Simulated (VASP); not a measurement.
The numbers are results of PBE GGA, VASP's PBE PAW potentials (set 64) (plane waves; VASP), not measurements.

Input for VASP

### INCAR
```
# general
SYSTEM   =  Br
PREC     =  Accurate
ENCUT    =  400   # plane-wave cut-off (eV)
LREAL    =  F   # projection in real space or not
LASPH    =  T

# electronic loop
EDIFF    =  1E-6   # SCF stop (eV)
NELM     =  100
ALGO     =  Normal   # blocked Davidson
LMAXMIX  =  4   # l cut-off of mixed one-centre charges

# smearing
ISMEAR   =  0   # Gaussian
SIGMA    =  0.05   # width (eV)

# functional
GGA      =  PE

# output
LWAVE    =  F
LCHARG   =  T
```

POSCAR:
```
Br
1.0
  8.2380607219  -2.1218291766   0.0000000000
  8.2380607219   2.1218291766   0.0000000000
  0.0000000000   0.0000000000   8.7278495367
Br
4
Direct
  0.8579122963   0.1420877037   0.1183800518
  0.6420877037   0.3579122963   0.6183800518
  0.1420877037   0.8579122963   0.8816199482
  0.3579122963   0.6420877037   0.3816199482
```

**KPOINTS**
```
K-points
0
Gamma
5 5 3
0 0 0
```

POTCAR, in this order: Br (PBE.64 set). Program: vasp_std.

The resulting files:

OSZICAR:
```
       N       E                     dE             d eps       ncg     rms          rms(c)
DAV:   1     0.204751268754E+03    0.20475E+03   -0.82411E+03   648   0.929E+02
DAV:   2     0.202703984005E+02   -0.18448E+03   -0.18174E+03  1028   0.187E+02
DAV:   3    -0.655255584947E+01   -0.26823E+02   -0.26766E+02   868   0.844E+01
DAV:   4    -0.691266379971E+01   -0.36011E+00   -0.35950E+00   726   0.116E+01
DAV:   5    -0.691742497406E+01   -0.47612E-02   -0.47609E-02   836   0.133E+00    0.103E+01
DAV:   6    -0.664671651041E+01    0.27071E+00   -0.20832E-01   690   0.271E+00    0.678E+00
DAV:   7    -0.655365168821E+01    0.93065E-01   -0.45525E-01   694   0.398E+00    0.593E-01
DAV:   8    -0.654597461222E+01    0.76771E-02   -0.50473E-02   680   0.136E+00    0.283E-01
DAV:   9    -0.654625661226E+01   -0.28200E-03   -0.97407E-04   776   0.222E-01    0.967E-02
DAV:  10    -0.654663272331E+01   -0.37611E-03   -0.20622E-04   780   0.884E-02    0.608E-02
DAV:  11    -0.654690532797E+01   -0.27260E-03   -0.65366E-05   676   0.476E-02    0.355E-02
DAV:  12    -0.654728828051E+01   -0.38295E-03   -0.75021E-05   690   0.445E-02    0.428E-02
DAV:  13    -0.654751968967E+01   -0.23141E-03   -0.46792E-05   690   0.307E-02    0.748E-03
DAV:  14    -0.654766219096E+01   -0.14250E-03   -0.38071E-05   702   0.232E-02    0.354E-03
DAV:  15    -0.654766477670E+01   -0.25857E-05   -0.76855E-07   438   0.509E-03    0.142E-03
DAV:  16    -0.654766616035E+01   -0.13837E-05   -0.44717E-07   390   0.331E-03    0.509E-04
DAV:  17    -0.654766632617E+01   -0.16582E-06   -0.85881E-08   418   0.170E-03
   1 F= -.65476663E+01 E0= -.65476663E+01  d E =-.249095E-11
```

### OUTCAR
```
------------------------ aborting loop because EDIFF is reached ----------------------------------------
  FORCE on cell =-STRESS in cart. coord.  units (eV):
  Direction    XX          YY          ZZ          XY          YZ          ZX
  --------------------------------------------------------------------------------------
  Total       -0.0466602     -0.0050729     -0.0094060      0.0000000      0.0000000      0.0000000
  in kB       -0.2450106     -0.0266375     -0.0493906      0.0000000      0.0000000      0.0000000
  external PRESSURE =      -0.1070129 kB  Pullay stress =       0.0000000 kB
  volume of cell :      305.12
      direct lattice vectors                 reciprocal lattice vectors
     8.238060722 -2.121829177  0.000000000     0.060693896 -0.235645737  0.000000000
     8.238060722  2.121829177  0.000000000     0.060693896  0.235645737  0.000000000
     0.000000000  0.000000000  8.727849537     0.000000000  0.000000000  0.114575761
 POSITION                                       TOTAL-FORCE (eV/Angst)
 -----------------------------------------------------------------------------------
      8.23806     -1.51886      1.03320         0.000000     -0.001579      0.009168
      8.23806     -0.60297      5.39713         0.000000      0.001579      0.009168
      8.23806      1.51886      7.69465         0.000000      0.001579     -0.009168
      8.23806      0.60297      3.33072         0.000000     -0.001579     -0.009168
 -----------------------------------------------------------------------------------
    total drift:                                0.000000      0.000000      0.000000
  FREE ENERGIE OF THE ION-ELECTRON SYSTEM (eV)
  ---------------------------------------------------
  free  energy   TOTEN  =        -6.5476663262 eV

  energy  without entropy=       -6.5476663262  energy(sigma->0) =       -6.54766633
```
(Selected blocks of OUTCAR.)

Without a dispersion term in the relaxation, distances and binding between the weakly bound layers, chains or molecules are unreliable, and so is what depends on them.

The structure comes from a Br entry (Cmce) of the Crystallography Open Database whose long axis is evidently wrong: the flat layers of Br₂ molecules lie 8.24 Å apart, far wider than in real solid bromine. Treat the cell as a hypothetical stack of nearly isolated layers, not as the real crystal. It was relaxed first, which changed the volume by -6 %.
